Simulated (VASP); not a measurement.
Cu5C2, 7 atoms in the cell. The cell holds a slab with vacuum, 7 atoms: a = 2.556 Å, b = 2.556 Å, c = 24.448 Å, α = 90.00°, β = 90.00°, γ = 120.00°. The cell was built by a generator and needn't be a form met in nature.

```yaml
Program: VASP 6.6.1
Task: single point
Functional: vdW-DF
Potentials_or_basis: VASP PAW PBE potentials, release 64 (Cu, C)
Cutoff: 520 eV
k_mesh: 12 × 12 × 1
Occupations: fermi-dirac, width 0.05 eV
Spin: no spin polarisation
Further_INCAR_settings: ALGO = Fast; EDIFF = 1e-06; NBANDS = 40
```

Potentials or basis: VASP PAW PBE potentials, release 64 (Cu, C).

Launch:

```bash
$ cat potpaw_PBE.64/Cu/POTCAR potpaw_PBE.64/C/POTCAR > POTCAR
$ mpirun -np 1 vasp_std > vasp.out
```

Hardware: 1 thread of Intel(R) Xeon(R) Platinum 8488C (Sapphire Rapids), with other jobs on the host.

**Question.** How long does it take, and how much memory?

**Answer.** Run time: 8.3 min on 1 thread of Intel(R) Xeon(R) Platinum 8488C (Sapphire Rapids) (shared host), peak memory 0.69 GiB. Counts: scf iterations 27, k points 19.
